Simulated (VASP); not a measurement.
Computed with PBEsol GGA, VASP's PBE PAW potentials (set 64) (plane waves; VASP).

The input files of a VASP run:

**KPOINTS**
```
kpoints
0
G
 6 6 4
0 0 0
```

**INCAR**
```
ENCUT = 500   ! plane-wave cut-off (eV)
PSTRESS = 50
NELM = 100   ! most electronic steps
SIGMA = 0.05   ! width (eV)
IBRION = 2   ! conjugate gradients
LMAXMIX = 4
NSW = 40
ISMEAR = 0   ! Gaussian
LCHARG = .FALSE.
LREAL = .FALSE.   ! projection in real space or not
ALGO = Normal   ! blocked Davidson
ISIF = 3   ! ions, shape and volume
LASPH = .TRUE.   ! aspherical one-centre terms
GGA = PS   ! PBEsol
LWAVE = .FALSE.
SYSTEM = CdI2
PREC = Accurate
EDIFFG = -0.02   ! ionic stop
EDIFF = 1E-6
```

POSCAR:
```
CdI2
1
    2.0243313164    -3.5062452416     0.0000000000
    2.0243313164     3.5062452416    -0.0000000000
   -0.0000000000    -0.0000000000     6.3249830017
Cd I
1 2
Direct
  0.0000000000   0.0000000000   0.0000000000
  0.3333330000   0.6666670000   0.2724158575
  0.6666670000   0.3333330000   0.7275841425
```

POTCAR, in this order: Cd I (PBE.64 set). Program: vasp_std.

The resulting files:

OSZICAR:
```
       N       E                     dE             d eps       ncg     rms          rms(c)
DAV:   1     0.158951679299E+03    0.15895E+03   -0.11723E+04   824   0.129E+03
DAV:   2     0.184328222315E+01   -0.15711E+03   -0.15363E+03   996   0.281E+02
DAV:   3    -0.634431889759E+01   -0.81876E+01   -0.81763E+01   965   0.657E+01
DAV:   4    -0.645609289144E+01   -0.11177E+00   -0.11176E+00  1198   0.719E+00
DAV:   5    -0.645693818581E+01   -0.84529E-03   -0.84528E-03  1041   0.500E-01    0.904E+00
DAV:   6    -0.618692245508E+01    0.27002E+00   -0.69989E-01   910   0.104E+01    0.694E+00
DAV:   7    -0.616995197385E+01    0.16970E-01   -0.26240E-01   921   0.363E+00    0.192E+00
DAV:   8    -0.616687514975E+01    0.30768E-02   -0.41226E-02   856   0.257E+00    0.491E-01
DAV:   9    -0.616667506301E+01    0.20009E-03   -0.31046E-03   945   0.635E-01    0.177E-01
DAV:  10    -0.616668684231E+01   -0.11779E-04   -0.21293E-04   942   0.146E-01    0.442E-02
DAV:  11    -0.616668916256E+01   -0.23202E-05   -0.85793E-06  1042   0.263E-02    0.171E-02
DAV:  12    -0.616669008669E+01   -0.92413E-06   -0.15028E-06   667   0.116E-02
   1 F= -.33646608E+01 E0= -.33646608E+01  d E =-.336466E+01
```

File OUTCAR:
```
------------------------ aborting loop because EDIFF is reached ----------------------------------------
  FORCE on cell =-STRESS in cart. coord.  units (eV):
  Direction    XX          YY          ZZ          XY          YZ          ZX
  --------------------------------------------------------------------------------------
  Total        2.8209130      2.8209139      2.7972637      0.0000000      0.0000000      0.0000000
  in kB       50.3369660     50.3369818     49.9149630      0.0000000      0.0000000      0.0000000
  external PRESSURE =       0.1963036 kB  Pullay stress =      50.0000000 kB
  volume of cell :       89.79
      direct lattice vectors                 reciprocal lattice vectors
     2.024331316 -3.506245242  0.000000000     0.246995142 -0.142602689  0.000000000
     2.024331316  3.506245242  0.000000000     0.246995142  0.142602689  0.000000000
     0.000000000  0.000000000  6.324983002     0.000000000  0.000000000  0.158103192
  FREE ENERGIE OF THE ION-ELECTRON SYSTEM (eV)
  ---------------------------------------------------
  free  energy   TOTEN  =        -6.1666900867 eV

  energy  without entropy=       -6.1666900867  energy(sigma->0) =       -6.16669009
  enthalpy is  TOTEN    =        -3.3646608452 eV   P V=        2.8020292415

 reached required accuracy - stopping structural energy minimisation
```
(Selected blocks of OUTCAR.)

Without a dispersion term in the relaxation, distances and binding between the weakly bound layers, chains or molecules are unreliable, and so is what depends on them.

The compound is CdI2 in the 1T layered structure. It was relaxed first under an external pressure of 5 GPa.
